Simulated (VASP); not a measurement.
**CdSe: GW quasiparticle gap**

Wanted: how far GW moves the Kohn-Sham levels of CdSe. The cell is of the zinc-blende type, one of the forms listed for this formula. The start joins lattice constants measured in a paper with the fractional positions of a database entry.

Program: VASP 6.6.1. Level of theory: PBE; plane waves and PAW (Cd, Se), in the first sound run; inputs show where later runs differ. Results are calculated unless marked as measured.

### 1. Set-up

The structure is cubic, space group F-43m (No. 216). Conventional cell: a = 6.050 Å, b = 6.050 Å, c = 6.050 Å, α = 90.00°, β = 90.00°, γ = 90.00°. Cd has 4 Se at 2.62 Å nearest. Nearest to Se lie 4 Cd at 2.62 Å. Farther neighbours and most contacts between anions are not listed.

Coordinates:

```cif
data_structure
_symmetry_space_group_name_H-M 'F-43m'
_symmetry_Int_Tables_number 216
_cell_length_a 6.0500
_cell_length_b 6.0500
_cell_length_c 6.0500
_cell_angle_alpha 90.000
_cell_angle_beta 90.000
_cell_angle_gamma 90.000
_cell_volume 221.45
loop_
_atom_site_label
_atom_site_type_symbol
_atom_site_symmetry_multiplicity
_atom_site_Wyckoff_symbol
_atom_site_fract_x
_atom_site_fract_y
_atom_site_fract_z
_atom_site_occupancy
Cd1 Cd 4 a 0.00000 0.00000 0.00000 1
Se1 Se 4 c 0.25000 0.25000 0.25000 1
```

### 2. Relaxation

The atoms are relaxed first inside the given cell, which is kept (ISIF = 2), since band edges depend on the positions.

INCAR

```
SYSTEM = CdSe
PREC = Accurate
ENCUT = 400
EDIFF = 1E-06
NELM = 100
ISMEAR = 0
SIGMA = 0.05
LREAL = .FALSE.
ALGO = Normal
GGA = PE
NBANDS = 15
LWAVE = .FALSE.
LCHARG = .FALSE.
KPAR = 8
IBRION = 2
NSW = 60
ISIF = 2
EDIFFG = -0.01
```

POSCAR

```
CdSe
1.0
    0.0000000000      3.0250000000      3.0250000000
    3.0250000000      0.0000000000      3.0250000000
    3.0250000000      3.0250000000      0.0000000000
Cd Se
1 1
Direct
    0.0000000000      0.0000000000      0.0000000000
    0.7500000000      0.7500000000      0.7500000000
```

KPOINTS

```
Automatic mesh
0
Gamma
6 6 6
0 0 0
```

PAW data sets: Cd and Se (PBE family, release 64).

Launch:

```
$ mpirun -np 8 vasp_std
```

Output:

```text
[banner, memory and clock lines left out]
running    8 mpi-ranks, on    1 nodes
 distrk:  each k-point on    1 cores,    8 groups
 distr:  one band on    1 cores,    1 groups

 POSCAR found type information on POSCAR CdSe
 POSCAR found :  2 types and       2 ions
|                                                                             |
|           W    W    AA    RRRRR   N    N  II  N    N   GGGG   !!!           |
|           W    W   A  A   R    R  NN   N  II  NN   N  G    G  !!!           |
|           W    W  A    A  R    R  N N  N  II  N N  N  G       !!!           |
|           W WW W  AAAAAA  RRRRR   N  N N  II  N  N N  G  GGG   !            |
|           WW  WW  A    A  R   R   N   NN  II  N   NN  G    G                |
|           W    W  A    A  R    R  N    N  II  N    N   GGGG   !!!           |
|                                                                             |
|     For optimal performance we recommend to set                             |
|       NCORE = 2 up to number-of-cores-per-socket                            |
|     NCORE specifies how many cores store one orbital (NPAR=cpu/NCORE).      |
|     This setting can greatly improve the performance of VASP for DFT.       |
|     The default, NCORE=1 might be grossly inefficient on modern             |
|     multi-core architectures or massively parallel machines. Do your        |
|     Unfortunately you need to use the default for GW and RPA                |
|     calculations (for HF NCORE is supported but not extensively tested      |
|     yet).                                                                   |
|                                                                             |

 LDA part: xc-table for (Slater+PW92), standard interpolation
 POSCAR, INCAR and KPOINTS ok, starting setup
 FFT: planning ... GRIDC
 FFT: planning ... GRID_SOFT
 FFT: planning ... GRID
 WAVECAR not read
 entering main loop
       N       E                     dE             d eps       ncg     rms          rms(c)
DAV:   1     0.921162579320E+02    0.92116E+02   -0.78215E+03   496   0.881E+02
DAV:   2    -0.258328665565E+01   -0.94700E+02   -0.90880E+02   592   0.240E+02
DAV:   3    -0.580267834844E+01   -0.32194E+01   -0.32156E+01   557   0.472E+01
DAV:   4    -0.581537930158E+01   -0.12701E-01   -0.12701E-01   606   0.286E+00
DAV:   5    -0.581546320899E+01   -0.83907E-04   -0.83907E-04   592   0.202E-01    0.650E+00
DAV:   6    -0.546063134777E+01    0.35483E+00   -0.55292E-01   655   0.947E+00    0.509E+00
DAV:   7    -0.543756663373E+01    0.23065E-01   -0.15831E-01   515   0.277E+00    0.215E+00
DAV:   8    -0.543839778353E+01   -0.83115E-03   -0.14895E-02   522   0.160E+00    0.258E-01
DAV:   9    -0.543853877865E+01   -0.14100E-03   -0.16369E-03   564   0.564E-01    0.483E-02
DAV:  10    -0.543860799917E+01   -0.69221E-04   -0.18747E-04   543   0.183E-01    0.433E-02
DAV:  11    -0.543865267870E+01   -0.44680E-04   -0.76824E-05   501   0.580E-02    0.142E-02
DAV:  12    -0.543865251790E+01    0.16081E-06   -0.35377E-06   641   0.263E-02
   1 F= -.54386525E+01 E0= -.54386525E+01  d E =-.543865E+01
 curvature:   0.00 expect dE= 0.000E+00 dE for cont linesearch  0.000E+00
 trial: gam= 0.00000 g(F)=  0.147E-45 g(S)=  0.000E+00 ort = 0.000E+00 (trialstep = 0.100E+01)
 search vector abs. value=  0.100E-09
 reached required accuracy - stopping structural energy minimisation
```

Wall time 4.6 s (8 MPI ranks of AMD EPYC 7R43, shared host); peak memory 1.1 GiB.

Lines that name or quote the potential files are left out of all logs, and their timing lines are given in words.

Parts of OUTCAR (step 2):

```text
ion  position               nearest neighbor table
   1  0.000  0.000  0.000-   2 2.62   2 2.62   2 2.62   2 2.62
   2  0.750  0.750  0.750-   1 2.62   1 2.62   1 2.62   1 2.62

  LATTYP: Found a face centered cubic cell.
 ALAT       =     6.0500000000

 Subroutine GETGRP returns: Found 24 space group operations
 (whereof 24 operations were pure point group operations)

The static configuration has the point symmetry T_d .

 Found     16 irreducible k-points:

   k-points           NKPTS =     16   k-points in BZ     NKDIM =     16   number of bands    NBANDS=     15

   dimension x,y,z NGX =    28 NGY =   28 NGZ =   28
   dimension x,y,z NGXF=    56 NGYF=   56 NGZF=   56

   ENCUT  =  400.0 eV  29.40 Ry    5.42 a.u.   6.98  6.98  6.98*2*pi/ulx,y,z

   NELECT =      18.0000    total number of electrons

 k-points in reciprocal lattice and weights: Automatic mesh
   0.00000000  0.00000000  0.00000000       0.005
   0.16666667  0.00000000  0.00000000       0.037
   0.33333333  0.00000000  0.00000000       0.037
   0.50000000  0.00000000  0.00000000       0.019
   0.16666667  0.16666667  0.00000000       0.028
   0.33333333  0.16666667  0.00000000       0.111
   0.50000000  0.16666667  0.00000000       0.111
  -0.33333333  0.16666667  0.00000000       0.111
  -0.16666667  0.16666667  0.00000000       0.056
[...]
-0.33333333  0.33333333  0.16666667       0.111
  -0.33333333  0.50000000  0.16666667       0.056

 average (electrostatic) potential at core
       1 -39.8840       2 -56.3508

 E-fermi :   1.2859

 k-point     1 :       0.0000    0.0000    0.0000
  band No.  band energies     occupation
    ...
      5      -6.5256      2.00000
      6      -6.5256      2.00000
      7       1.0756      2.00000
      8       1.0756      2.00000
      9       1.0756      2.00000
     10       1.7138      0.00000
     11       7.0064      0.00000
     12       7.0064      0.00000
     13       7.0064      0.00000
     14      10.9234      0.00000
    ...

 k-point     2 :       0.1667    0.0000    0.0000
  band No.  band energies     occupation
    ...
      5      -6.5269      2.00000
      6      -6.5269      2.00000
      7      -0.6513      2.00000
      8       0.8585      2.00000
      9       0.8585      2.00000
     10       3.0237      0.00000
     11       6.7897      0.00000
     12       7.3373      0.00000
     13       7.3373      0.00000
     14      11.2237      0.00000
    ...

 k-point     3 :       0.3333    0.0000    0.0000
  band No.  band energies     occupation
    ...
      5      -6.5157      2.00000
      6      -6.5156      2.00000
      7      -2.5113      2.00000
      8       0.4759      2.00000
      9       0.4759      2.00000
     10       3.5069      0.00000
     11       7.5837      0.00000
     12       7.5837      0.00000
     13       7.6921      0.00000
     14      10.9569      0.00000
    ...

  Total        1.3036771      1.3036771      1.3036771     -0.0000000     -0.0000000      0.0000000
  in kB       37.7289290     37.7289290     37.7289290     -0.0000000     -0.0000000      0.0000000
  external PRESSURE =      37.7289290 kB  Pullay stress =       0.0000000 kB

  energy-cutoff  :      400.00
  volume of cell :       55.36
      direct lattice vectors                 reciprocal lattice vectors
     0.000000000  3.025000000  3.025000000    -0.165289256  0.165289256  0.165289256
     3.025000000  0.000000000  3.025000000     0.165289256 -0.165289256  0.165289256
     3.025000000  3.025000000  0.000000000     0.165289256  0.165289256 -0.165289256

 POSITION                                       TOTAL-FORCE (eV/Angst)
 -----------------------------------------------------------------------------------
      0.00000      0.00000      0.00000         0.000000      0.000000      0.000000
      4.53750      4.53750      4.53750        -0.000000     -0.000000     -0.000000
 -----------------------------------------------------------------------------------
    total drift:                                0.000001      0.000001      0.000001

  FREE ENERGIE OF THE ION-ELECTRON SYSTEM (eV)
  ---------------------------------------------------
  free  energy   TOTEN  =        -5.4386525179 eV

  energy  without entropy=       -5.4386525179  energy(sigma->0) =       -5.43865252

 reached required accuracy - stopping structural energy minimisation

[... 3 further parts left out ...]
```

CONTCAR:

```
CdSe
   1.00000000000000
     0.0000000000000000    3.0249999999999999    3.0249999999999999
     3.0249999999999999    0.0000000000000000    3.0249999999999999
     3.0249999999999999    3.0249999999999999    0.0000000000000000
  Cd              Se
     1     1
Direct
     0.0000000000000000    0.0000000000000000    0.0000000000000000
     0.7500000000000000    0.7500000000000000    0.7500000000000000
```

The run keeps the 24 symmetry operations of its start, so it cannot find a distortion of lower symmetry.

The forces vanish from the start, and no atom moves.

This step gave:

```yaml
free_energy_toten: -5.439 eV
fermi_energy: 1.286 eV
pressure: 3.773 GPa
```

The forces stay under 1e-4 eV/Å.

[end of part 1 of 4]

[Lines on the potential files, build, host, timing and source positions are cut from VASP's logs without a mark.]

[Logs are printed without paths, hosts, clocks, repeated set-up lines and the standing remarks that a program may print on its own settings, such as how far it seeks lower states.]

[Hosts, paths, dates, database ids (printed as entryN), source tags and the programs' standing remarks are cut or masked in the printed files.]

[Pressures printed for these runs are not shown converged in the cutoff: they can be off by several GPa and have the wrong sign.]

[In band tables of VASP the shares of atoms and orbitals are scaled to a sum of 1 inside the atoms' spheres.]
